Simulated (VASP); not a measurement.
```xyz
63
Lattice="10.9371 0.0000 0.0000 0.0000 10.9371 0.0000 0.0000 0.0000 10.9371" Properties=species:S:1:pos:R:3 pbc="T T T"
Si     5.4685     0.0000     0.0000
Si     6.8357     1.3671     1.3671
Si     8.2028     2.7343     0.0000
Si     9.5699     4.1014     1.3671
Si     8.2028     0.0000     2.7343
Si     9.5699     1.3671     4.1014
Si     0.0000     0.0000     0.0000
Si     1.3671     1.3671     1.3671
Si     2.7343     2.7343     0.0000
Si     4.1014     4.1014     1.3671
Si     5.4685     5.4685     0.0000
Si     6.8357     6.8357     1.3671
Si     8.2028     8.2028     0.0000
Si     9.5699     9.5699     1.3671
Si     2.7343     0.0000     2.7343
Si     4.1014     1.3671     4.1014
Si     5.4364     2.7585     2.7264
Si     8.1954     5.4821     2.7366
Si     9.5699     6.8357     4.1014
Si     5.4685     0.0000     5.4685
Si     6.8357     1.3671     6.8357
Si     8.1836     2.7436     5.4419
Si     9.5699     4.1014     6.8357
Si     8.2028     0.0000     8.2028
Si     9.5699     1.3671     9.5699
Si     0.0000     5.4685     0.0000
Si     1.3671     6.8357     1.3671
Si     2.7343     8.2028     0.0000
Si     4.1014     9.5699     1.3671
Si     0.0000     2.7343     2.7343
Si     1.3671     4.1014     4.1014
Si     2.7343     5.4685     2.7343
Si     4.1014     6.8357     4.1014
Si     5.4685     8.2028     2.7343
Si     6.8357     9.5699     4.1014
Si     0.0000     0.0000     5.4685
Si     1.3671     1.3671     6.8357
Si     2.7343     2.7343     5.4685
Si     4.1014     4.1014     6.8357
Si     6.8357     6.8357     6.8357
Si     8.2028     8.2028     5.4685
Si     9.5699     9.5699     6.8357
Si     2.7343     0.0000     8.2028
Si     4.1014     1.3671     9.5699
Si     5.4685     2.7343     8.2028
Si     6.8357     4.1014     9.5699
Si     8.2028     5.4685     8.2028
Si     9.5699     6.8357     9.5699
Si     0.0000     8.2028     2.7343
Si     1.3671     9.5699     4.1014
Si     0.0000     5.4685     5.4685
Si     1.3671     6.8357     6.8357
Si     2.7343     8.2028     5.4685
Si     4.1014     9.5699     6.8357
Si     0.0000     2.7343     8.2028
Si     1.3671     4.1014     9.5699
Si     2.7343     5.4685     8.2028
Si     4.1014     6.8357     9.5699
Si     5.4685     8.2028     8.2028
Si     6.8357     9.5699     9.5699
Si     0.0000     8.2028     8.2028
Si     1.3671     9.5699     9.5699
N      5.4414     5.4846     5.4315
```

All values below come from PBE GGA, VASP's PBE PAW potentials (set 64) (plane waves; VASP). Numerical set-up: PREC = Normal, LREAL = Auto, ISYM = 0, EDIFF = 1E-5, 400 eV cut-off, 1×1×1 Γ-centred mesh, Gaussian smearing of 0.050 eV, potentials Si N. Starting moments (MAGMOM): 63*0.0476. The cell is neutral and its moment is fixed (NUPDOWN = 3). This forces a high-spin quartet, not the ground state: the highest filled spin-up level ends at 5.83 eV, above the lowest empty spin-down level at 5.57 eV. The relaxed geometry and energies belong to this quartet.

At this cut-off the stress carries a Pulay error, which pulls relaxed volumes low. The supercell is sampled at Γ alone, which is coarse: total energies, pressure and levels can be off, energies of defects by several tenths of an eV.

Problem. The ions are relaxed. Give the cell that the relaxation ends in.

Solution. 
```xyz
63
Lattice="10.9371 0.0000 0.0000 0.0000 10.9371 0.0000 0.0000 0.0000 10.9371" Properties=species:S:1:pos:R:3 pbc="T T T"
Si     5.4558    10.9361    10.9350
Si     6.8954     1.3476     1.3438
Si     8.2297     2.7161    10.8924
Si     9.5935     4.0621     1.3371
Si     8.2282    10.9006     2.7193
Si     9.5975     1.3388     4.0676
Si     0.0063    10.9341    10.9345
Si     1.4112     1.3564     1.3550
Si     2.7691     2.7497     0.0051
Si     4.1718     4.1149     1.4206
Si     5.4661     5.4804    10.9341
Si     6.8409     6.7960     1.4015
Si     8.1855     8.1781    10.9319
Si     9.5895     9.5254     1.3482
Si     2.7747     0.0129     2.7478
Si     4.1863     1.4375     4.1089
Si     5.5986     2.7487     2.7212
Si     8.1620     5.3426     2.6994
Si     9.4927     6.7513     4.0907
Si     5.4724     0.0087     5.4733
Si     6.8484     1.4052     6.7978
Si     8.1820     2.7076     5.3579
Si     9.5062     4.0882     6.7683
Si     8.1858    10.9320     8.1746
Si     9.5939     1.3443     9.5224
Si     0.0091     5.4775    10.9288
Si     1.4193     6.8011     1.4335
Si     2.7185     8.2133     0.0463
Si     4.1370     9.5186     1.4311
Si     0.0258     2.7196     2.7195
Si     1.3833     4.0951     4.0933
Si     2.8450     5.4793     2.8665
Si     4.2601     6.6845     4.4257
Si     5.4613     8.0936     2.8599
Si     6.8409     9.5560     4.0924
Si     0.0108    10.9278     5.4734
Si     1.4211     1.4333     6.7973
Si     2.8469     2.8700     5.4767
Si     4.2587     4.4261     6.6874
Si     6.5168     6.6920     6.6930
Si     8.0703     8.0918     5.4683
Si     9.5075     9.5156     6.7945
Si     2.7191     0.0494     8.2095
Si     4.1375     1.4311     9.5167
Si     5.4633     2.8604     8.0935
Si     6.8412     4.0937     9.5549
Si     8.0731     5.4691     8.0931
Si     9.5072     6.7976     9.5161
Si    10.9199     8.1594     2.7514
Si     1.3925     9.5483     4.1025
Si    10.9164     5.4600     5.4604
Si     1.3361     6.8526     6.8461
Si     2.7375     8.1914     5.4887
Si     4.0767     9.5944     6.8475
Si    10.9286     2.7521     8.1640
Si     1.3924     4.1055     9.5490
Si     2.7337     5.4958     8.1870
Si     4.0749     6.8554     9.5858
Si     5.4290     8.2050     8.1977
Si     6.8321     9.5536     9.5530
Si    10.8830     8.2116     8.2086
Si     1.3664     9.5684     9.5664
N      5.1280     5.8200     5.8220
``` The cell ends with 3.00 μB, on the first 30 sites 0.03 0.01 0.01 0.01 0.01 0.01 0.01 0.01 0.01 0.01 0.01 0.02 0.02 0.01 0.01 0.01 0.01 0.12 0.01 0.01 0.02 0.15 0.01 0.02 0.01 0.04 0.02 0.01 0.02 0.01 μB.

Problem. How much energy does the relaxation gain?

Solution. The energy (σ→0) changes by -44.0 meV/atom, in 24 ionic steps.

| step | E(σ→0) (eV) | max force (eV/Å) | pressure (GPa) | volume (Å³) |
|---|---|---|---|---|
| 1 | -332.5799 | 2.232 | -0.58 | 1308.29 |
| 2 | -333.4222 | 1.928 | -0.80 | 1308.29 |
| 3 | -334.5420 | 0.995 | -1.03 | 1308.29 |
| 4 | -334.8914 | 1.664 | -1.03 | 1308.29 |
| 5 | -334.8924 | 1.599 | -1.03 | 1308.29 |
| 6 | -335.1542 | 0.465 | -1.13 | 1308.29 |
| 7 | -335.1707 | 0.510 | -1.14 | 1308.29 |
| 8 | -335.2234 | 0.281 | -1.15 | 1308.29 |
| 9 | -335.2386 | 0.262 | -1.15 | 1308.29 |
| 10 | -335.2706 | 0.183 | -1.15 | 1308.29 |
| 11 | -335.2826 | 0.231 | -1.15 | 1308.29 |
| 12 | -335.3071 | 0.110 | -1.16 | 1308.29 |
| 13 | -335.3134 | 0.146 | -1.17 | 1308.29 |
| 14 | -335.3311 | 0.082 | -1.18 | 1308.29 |
| 15 | -335.3344 | 0.112 | -1.19 | 1308.29 |
| 16 | -335.3447 | 0.063 | -1.19 | 1308.29 |
| 17 | -335.3452 | 0.073 | -1.20 | 1308.29 |
| 18 | -335.3486 | 0.045 | -1.20 | 1308.29 |
| 19 | -335.3487 | 0.046 | -1.20 | 1308.29 |
| 20 | -335.3509 | 0.037 | -1.22 | 1308.29 |
| 21 | -335.3511 | 0.039 | -1.22 | 1308.29 |
| 22 | -335.3531 | 0.031 | -1.23 | 1308.29 |
| 23 | -335.3535 | 0.032 | -1.24 | 1308.29 |
| 24 | -335.3548 | 0.029 | -1.25 | 1308.29 |

The cell is a supercell with a defect, built from Si (diamond): N_Si-vac_Si.
